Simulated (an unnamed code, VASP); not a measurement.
## MoSO: VASP beside the unnamed code

Wanted: the spread between two codes on one cell, functional and k mesh. Of the first pair: The structure shown is the start of the unnamed-code relaxation below; VASP solves that cell, so the two are compared at the walk's first step.

Method: plane waves, with VASP 6.6.1 beside it; PBE, in the unnamed code.

## (1) The structure

The cell holds 3 atoms: 1 Mo, 1 O and 1 S. Its edges and angles: a = 3.151 Å, b = 3.151 Å, c = 29.952 Å, α = 90.0°, β = 90.0°, γ = 120.0°. Vacuum lies along c. The height across the vacuum is the one that the program set for its solve, not the one typed.

## (2) the unnamed code: relaxation, PBE

The unnamed code runs on its default PAW (the set named soft_2) files.

The two programs are compared at the cell with which this relaxation starts, whose forces are those of its first step.

Input file input.yaml:

```yaml
crystal:
  lattice:
    - [3.15060965, 0.0, 0.0]
    - [-1.575304825, 2.7285079943, 0.0]
    - [0.0, 0.0, 18.0]
  atoms:
    - { symbol: Mo, position: [0.3333333333, 0.6666666667, 0.5] }
    - { symbol: O, position: [0.6666666667, 0.3333333333, 0.5854496056] }
    - { symbol: S, position: [0.6666666667, 0.3333333333, 0.4145503944] }
  periodic: [true, true, false]
kpoints:
  mp_grid: { grid: [9, 9, 1] }
hamiltonian:
  xc: pbe
scf:
  occupations: { method: fermi_dirac, width: 0.02 }
relax:
  f_tol: 0.01
  max_steps: 80
  cell: {}
output:
  write_density: true
  write_potential: true
  elf: true
  volumetric_format: npy
```

Started as:

```console
$ dft run input.yaml --threads 4 --pin off --max-ram 18432MiB --backend cpu --events-out ev --progress --plain --runs-dir out
```

Numbers of over 12 decimals in the logs are rounded to 6 here.

The program printed:

```text
Warning: crystal.periodic: the lattice vector that does not repeat stood 0.000° off the slab's normal, 18.000 Å along it as the deck builds it. The run solves the slab on a vector along the normal, 29.952 Å long, with every atom where it was (on the deck's vector they left 14.92 Å outside them, and the widest stretch free of ions among them is 1.54 Å). A fractional position that the run reports is one of the run's ce [...]
crystal.periodic: the lattice vector that does not repeat stood 0.000° off the slab's normal, 18.000 Å along it as the deck builds it. The run solves the slab on a vector along the normal, 29.952 Å long, with every atom where it was (on the deck's vector they left 14.92 Å outside them, and the widest stretch free of ions among them is 1.54 Å). A fractional position that the run reports is one of the run's cell, which [...]
Engine: dft, aarch64-unknown-linux-gnu
Pseudopotentials: kind: paw
Pseudopotential: Mo, paw, valence charge 14, recommended cutoff 420 eV (normal), Mo.paw
Pseudopotential: O, paw, valence charge 6, recommended cutoff 420 eV (normal), O.paw
Pseudopotential: S, paw, valence charge 6, recommended cutoff 420 eV (normal), S.paw
Functional definition: PBE
  parameter kappa = 0.804
  parameter beta = 0.066725
  exchange = pbe_x(kappa = kappa, mu = beta*pi^2/3)
  correlation = pbe_c(beta = beta)
Crystal: 3 atoms, lattice volume = 257.484 Å³
Basis set: ecut = 420 eV, 4961 PW (Γ), exchange–correlation on 48×48×432 points (8 copies of the dense FFT grid, shifted against one another)
Bands: 17, of which v1, the nominal top of the filled ones, is band 13 counted from 1 (12 counted from 0)
Symmetry: 6 space group operations
Space group: P3m1 (ITA 156), of the structure as read, at distance tolerance 6.4e-5 Å
k-points: 12 of 81 (time reversal used)
Non-local potential: Mo, projectors of the file, l = 0: 3, l = 1: 2, l = 2: 2, l = 3: 1
Non-local potential: O, projectors of the file, l = 0: 2, l = 1: 2, l = 2: 1
Non-local potential: S, projectors of the file, l = 0: 2, l = 1: 2, l = 2: 2
PAW form: soft (Blöchl's): semilocal exchange-correlation on the pseudo side does not see the compensation charge
PAW one-centre angular grid: Mo, 590 points (default); XC on 64 Gauss nodes
PAW one-centre angular grid: O, 110 points (default); XC on 64 Gauss nodes
PAW one-centre angular grid: S, 110 points (default); XC on 64 Gauss nodes
Initial density: superposition of atomic densities (neutral atoms: chi_scale 0, normalization atom), corrected by the library's trained network
Initial wavefunctions: pseudopotential atomic-orbital guess
Functional: x = pbe(κ = 0.804, μ = 0.219515), c = pbe(β = 0.066725)
[...]
Crystal: 3 atoms, lattice volume = 233.459 Å³
iter 1 solved again at ethr=6.13e-8 eV; its pass at ethr=3.10e-3 eV (dr2=1.60e-5 eV) is discarded
SCF iter   1: F=—  HF=-6426.954188 eV  |F-HF|=—  |Δ(HF+E_count)|=         —  Δρ=5.47e-5  dr2=1.44e-5  ethr=6.13e-8  ⟨swp⟩=4.8  Hψ=2070  notcnv=0
preconditioner: auto → Resta (q_TF=auto, 1.892 Å⁻¹)  ε∞=2.2  [insulator: Δε(μ)=1.088 eV  Ē_g=9.251 eV  σ=0.020 eV  W_gap=1.00  n_scr=18 (ndim 8)  ℏωp=10.3 eV  f_vac=0.792  D(μ)=0.00/eV (n_scr^D=0)  ε∞_Penn≈2.2  vacuum switching on, ρ_ref=6.2e-3 e/Å³]
SCF iter   2: F=—  HF=-6426.954187 eV  |F-HF|=—  |Δ(HF+E_count)|=   1.22e-6  Δρ=6.45e-5  dr2=3.05e-5  ethr=5.55e-8  ⟨swp⟩=2.5  Hψ=335  notcnv=0
SCF iter   3: F=—  HF=-6426.954184 eV  |F-HF|=—  |Δ(HF+E_count)|=   2.82e-6  Δρ=1.73e-5  dr2=2.46e-6  ethr=5.55e-8  ⟨swp⟩=2.8  Hψ=311  notcnv=0
SCF iter   4: F=—  HF=-6426.954184 eV  |F-HF|=—  |Δ(HF+E_count)|=   4.33e-8  Δρ=1.56e-5  dr2=7.40e-7  ethr=9.48e-9  ⟨swp⟩=3.1  Hψ=350  notcnv=0
SCF iter   5: F=—  HF=-6426.954184 eV  |F-HF|=—  |Δ(HF+E_count)|=   9.99e-8  Δρ=3.77e-6  dr2=2.49e-8  ethr=2.85e-9  ⟨swp⟩=2.8  Hψ=330  notcnv=0
SCF iter   6: F=-6426.954184 eV  HF=-6426.954184 eV  |F-HF|=1.33e-9  |Δ(HF+E_count)|=   5.22e-9  Δρ=1.10e-6  dr2=3.74e-9  ethr=8.51e-11  ⟨swp⟩=14.8  Hψ=1977  notcnv=0
SCF 10 converged in 6 iterations: F = -6426.954184 eV  dr2 = 3.74e-9
relax step  10: F+E_penalty+E_count = -6426.95418405 eV  Δ(F+E_penalty+E_count) = -1.166e-4 eV  max|allowed force component| = 3.223e-4 eV/Å  Δτ_max = 0.0005 Å  P = +0.001 N/m  Ω = 233.459 Å³  energy of the carried Pulay correction = +8.446e-5 eV  fix = [c, alpha, beta]  reactions: c +0.000 N/m  (6 SCF iters, dr2 threshold 2.21e-8 eV, accepted)
iter 1 solved again at ethr=2.63e-7 eV; its pass at ethr=3.10e-3 eV (dr2=6.83e-5 eV) is discarded
SCF iter   1: F=—  HF=-6426.953990 eV  |F-HF|=—  |Δ(HF+E_count)|=         —  Δρ=4.22e-6  dr2=1.37e-8  ethr=2.63e-7  ⟨swp⟩=6.4  Hψ=3256  notcnv=0
eigensolver tolerance schedule: the retry pair's looser diagonalisation over-reported the residual by 4990.04 of it (diagonalisation noise at 0.73 of the residual, at the tolerance the schedule requests for it); recorded, not acted on — ethr = c·dr2/N_el stays at c = 1.0e-1
preconditioner: auto → Resta (q_TF=auto, 1.892 Å⁻¹)  ε∞=2.2  [insulator: Δε(μ)=1.087 eV  Ē_g=9.251 eV  σ=0.020 eV  W_gap=1.00  n_scr=18 (ndim 8)  ℏωp=10.3 eV  f_vac=0.792  D(μ)=0.00/eV (n_scr^D=0)  ε∞_Penn≈2.2  vacuum switching on, ρ_ref=6.2e-3 e/Å³]
SCF iter   2: F=—  HF=-6426.954084 eV  |F-HF|=—  |Δ(HF+E_count)|=   9.42e-5  Δρ=2.51e-6  dr2=2.30e-8  ethr=5.26e-11  ⟨swp⟩=5.8  Hψ=804  notcnv=0
SCF iter   3: F=—  HF=-6426.954084 eV  |F-HF|=—  |Δ(HF+E_count)|=  9.40e-10  Δρ=1.42e-6  dr2=7.27e-9  ethr=5.26e-11  ⟨swp⟩=2.9  Hψ=325  notcnv=0
SCF iter   4: F=—  HF=-6426.954084 eV  |F-HF|=—  |Δ(HF+E_count)|=  9.09e-11  Δρ=7.16e-7  dr2=6.82e-10  ethr=2.79e-11  ⟨swp⟩=2.6  Hψ=287  notcnv=0
SCF iter   5: F=—  HF=-6426.954084 eV  |F-HF|=—  |Δ(HF+E_count)|=  4.26e-10  Δρ=4.81e-7  dr2=8.41e-10  ethr=2.62e-12  ⟨swp⟩=3.2  Hψ=406  notcnv=0
SCF iter   6: F=—  HF=-6426.954084 eV  |F-HF|=—  |Δ(HF+E_count)|=  2.55e-11  Δρ=1.69e-7  dr2=1.24e-10  ethr=2.62e-12  ⟨swp⟩=1.8  Hψ=275  notcnv=0
SCF iter   7: F=-6426.954084 eV  HF=-6426.954084 eV  |F-HF|=1.18e-11  |Δ(HF+E_count)|=  3.27e-11  Δρ=3.82e-8  dr2=2.31e-12  ethr=1.00e-12  ⟨swp⟩=10.6  Hψ=1707  notcnv=0
SCF 11 converged in 7 iterations: F = -6426.954084 eV  dr2 = 2.31e-12
relax step  11: F+E_penalty+E_count = -6426.95408384 eV  Δ(F+E_penalty+E_count) = +1.002e-4 eV  max|allowed force component| = 2.929e-4 eV/Å  Δτ_max = 0.0000 Å  P = -0.000 N/m  Ω = 233.459 Å³  fix = [c, alpha, beta]  reactions: c -0.000 N/m  stress off target by 4.60e-4 N/m on what of the cell is left free  SCF on the basis re-selected at this cell (its energy is not comparable with the rows above)  (7 SCF iters)
basis re-selected at this cell: Δ(F+E_penalty+E_count) = +1.002e-4 eV, ΔP = -0.001 N/m vs the last step (what re-selecting the basis moved, of the pressure what is left beyond the Pulay correction that the steps carried, after the strain that the cell walked since its last selection, with what the two solves' SCF thresholds leave and, on support functions, any second-order correction that the steps lacked; it is no m [...]
WARN: The output density's exchange-correlation potential varies sharply where the density is thin. Do not read a vacuum level from v_tot or v_xc, or from such a field of the output density. On a cell that repeats whose density bears no net charge and no dipole along the vacuum's axis use v_es (v_loc + v_h of the components); under efield.dipole_correction with no amplitude use v_es + v_field, which holds any externa [...]
SCF converged after 7 iterations
Free energy (F): -6426.954084 eV
Harris-Foulkes:  -6426.954084 eV  (|F-HF|=1.18e-11)
Internal energy: -6426.954084 eV  (E = F + TS)
E sigma→0 (E₀):  -6426.954084 eV
Fermi energy:    -5.260843 eV
--- Per-component energies (eV) ---
  E_band       = -610.385456
  E_kinetic    = 722.103350
  E_local      = -50577.256102  (includes V_loc(G=0)·N_el)
  E_nonlocal   = 217.785040
  E_hartree    = 24810.347123
  E_xc         = -354.473815
  E_vxc        = -410.737678  (∫ρ·V_xc dr)
  E_paw        = -3958.429387  (= ΣΔE_a)
  E_vpaw       = -182.976833  (= ΣTr[D̂ρ^β])
  E_aug_tail   = 0.002450  (compensation charges beyond the density's cutoff)
  E_ewald      = 22712.967257
  E_smearing   = -0.000000  (= −TS)
  E_closure    = 0.000000  (closes the sum)
  Σ components = -6426.954084   (vs F -6426.954084, Δ=0.00e0)
--- Forces (eV/Å), atoms counted from 1 ---
  atom   1  Mo    -0.00000000    -0.00000000    -0.00028333
  atom   2  O      0.00000000    -0.00000000     0.00029283
  atom   3  S     -0.00000000    -0.00000000    -0.00000969
  max |Σ_I F_I| component: 1.93e-7 eV/Å
--- 2D stress c σ (N/m, compression-positive) ---
       -0.000460       0.000000      -0.000000
        0.000000      -0.000460      -0.000000
       -0.000000      -0.000000      -0.000000
  P = ½ c Tr σ = -0.0005 N/m
--- Band table (eV; the first three rows and the last of 12) ---
  k-point 0: bands = [... 9 lower, -9.0329, -8.0065, -8.0065, -5.7976, -3.7571, -3.7571, -3.1671, -3.1671]
  k-point 1: bands = [... 9 lower, -9.1394, -8.2197, -8.1758, -6.0320, -3.8546, -3.7088, -3.4878, -3.0411]
  k-point 2: bands = [... 9 lower, -9.8562, -8.4210, -8.3568, -6.7240, -4.1237, -3.8314, -3.3202, -2.5297]
  k-point 11: bands = [... 9 lower, -10.5554, -9.6031, -8.8162, -6.8374, -4.7102, -3.0244, -2.5172, -1.8238]
--- Relaxed structure (9 steps of the walk, 9 accepted, 2 SCFs on fresh bases) ---
  F+E_penalty+E_count = -6426.95408384 eV   max|allowed force component| = 2.929e-4 eV/Å   (the final SCF, on the basis selected at the relaxed cell)
  cell:  # Å, volume = 233.4589 Å³
    - [3.000021, 0.0, 0]
    - [-1.500010, 2.598094, 0]
    - [0, 0, 29.9523716032]
  atoms:
    - { symbol: Mo, position: [0.333333, 0.666667, 0.305820] }
    - { symbol: O, position: [0.666667, 0.333333, 0.344169] }
    - { symbol: S, position: [0.666667, 0.333333, 0.251443] }
```

It took 23 s on 4 threads of Arm Neoverse V1, shared host; peak memory 0.52 GiB.

Reading the cycles: dr2 is the Hartree energy of the density residual (eV), the measure of convergence; HF is the Harris–Foulkes estimate of the energy, which meets the free energy F at convergence.

## (3) VASP: single point, PBE, start cell, pair 1

The same cell, functional, mesh and smearing now go to VASP, with its own data sets.

Lines of VASP's logs that name or quote its potential files are left out.

Input file INCAR:

```
SYSTEM = MoSO
PREC = Accurate
ENCUT = 520
EDIFF = 1E-06
NELM = 120
ISMEAR = -1
SIGMA = 0.02
LREAL = .FALSE.
ALGO = Normal
GGA = PE
NBANDS = 19
LASPH = .TRUE.
LORBIT = 11
LWAVE = .FALSE.
LCHARG = .FALSE.
ISIF = 2
LDIPOL = .TRUE.
IDIPOL = 3
DIPOL = 0.5 0.5 0.3
LVHAR = .TRUE.
GGA_COMPAT = .FALSE.
EFERMI = MIDGAP
NELMDL = -8
```

Input file POSCAR:

```
MoSO
1.0
    3.1506100000      0.0000000000      0.0000000000
   -1.5753050000      2.7285080000      0.0000000000
    0.0000000000      0.0000000000     29.9523720000
Mo O S
1 1 1
Direct
    0.3333332722      0.6666665445      0.3004770373
    0.6666667278      0.3333334555      0.3518283293
    0.6666667278      0.3333334555      0.2491257454
```

Input file KPOINTS:

```
Automatic mesh
0
Gamma
9 9 1
0 0 0
```

PAW data sets: Mo_sv, O and S (PBE family, release 64).

Started as:

```console
$ mpirun -np 1 vasp_std
```

The program printed:

```text
[banner, memory and clock lines left out]
running    1 mpi-ranks, on    1 nodes
 distrk:  each k-point on    1 cores,    1 groups
 distr:  one band on    1 cores,    1 groups

 POSCAR found type information on POSCAR MoO S
 POSCAR found :  3 types and       3 ions
 LDA part: xc-table for (Slater+PW92), standard interpolation
 POSCAR, INCAR and KPOINTS ok, starting setup
 FFT: planning ... GRIDC
 FFT: planning ... GRID_SOFT
 FFT: planning ... GRID
 WAVECAR not read
 entering main loop
       N       E                     dE             d eps       ncg     rms          rms(c)
DAV:   1     0.161202454296E+03    0.16120E+03   -0.12938E+04   640   0.102E+03
DAV:   2    -0.918276293447E+01   -0.17039E+03   -0.16638E+03   656   0.228E+02
DAV:   3    -0.263074253693E+02   -0.17125E+02   -0.17030E+02   605   0.677E+01
DAV:   4    -0.265275594609E+02   -0.22013E+00   -0.21898E+00   609   0.839E+00
DAV:   5    -0.265304646780E+02   -0.29052E-02   -0.29037E-02   568   0.943E-01
DAV:   6    -0.265305542373E+02   -0.89559E-04   -0.89556E-04   604   0.148E-01
DAV:   7    -0.265305580584E+02   -0.38211E-05   -0.38210E-05   582   0.261E-02
DAV:   8    -0.265305582460E+02   -0.18761E-06   -0.18763E-06   580   0.526E-03    0.209E+01
DAV:   9    -0.262153833315E+02    0.31517E+00   -0.59020E+01   480   0.410E+01    0.185E+01
DAV:  10    -0.241665280647E+02    0.20489E+01   -0.80794E+01   562   0.326E+01    0.854E+00
DAV:  11    -0.225481414918E+02    0.16184E+01   -0.50822E+00   558   0.139E+01    0.253E+00
DAV:  12    -0.225090684239E+02    0.39073E-01   -0.15118E+00   512   0.630E+00    0.224E+00
DAV:  13    -0.224902833487E+02    0.18785E-01   -0.36227E-02   554   0.120E+00    0.161E+00
DAV:  14    -0.224729047380E+02    0.17379E-01   -0.11706E-01   519   0.162E+00    0.246E-01
[...]
DAV:  21    -0.224734495114E+02   -0.36464E-04   -0.49206E-06   553   0.789E-03    0.607E-03
DAV:  22    -0.224734704107E+02   -0.20899E-04   -0.16443E-06   433   0.652E-03    0.326E-03
DAV:  23    -0.224734830309E+02   -0.12620E-04   -0.87166E-06   476   0.118E-02    0.465E-03
DAV:  24    -0.224734894744E+02   -0.64434E-05   -0.10973E-06   426   0.391E-03    0.215E-03
DAV:  25    -0.224734947678E+02   -0.52935E-05   -0.52827E-07   403   0.341E-03    0.415E-04
DAV:  26    -0.224734965691E+02   -0.18013E-05   -0.56463E-08   402   0.112E-03    0.252E-04
DAV:  27    -0.224734981142E+02   -0.15451E-05   -0.28624E-08   347   0.608E-04    0.398E-04
DAV:  28    -0.224734988576E+02   -0.74337E-06   -0.29285E-08   339   0.610E-04
   1 F= -.22473499E+02 E0= -.22473499E+02  d E =-.341091E-15
```

(Part 1 of 2 ends here.)

[Lines on the potential files, build, host, timing and source positions are cut from VASP's logs without a mark.]

[Logs are printed without paths, hosts, clocks, repeated set-up lines and the standing remarks that a program may print on its own settings, such as how far it seeks lower states.]

[Hosts, paths, dates, database ids (printed as entryN), source tags and the programs' standing remarks are cut or masked in the printed files.]

[VASP runs that did not converge can be left out without a line of their own.]
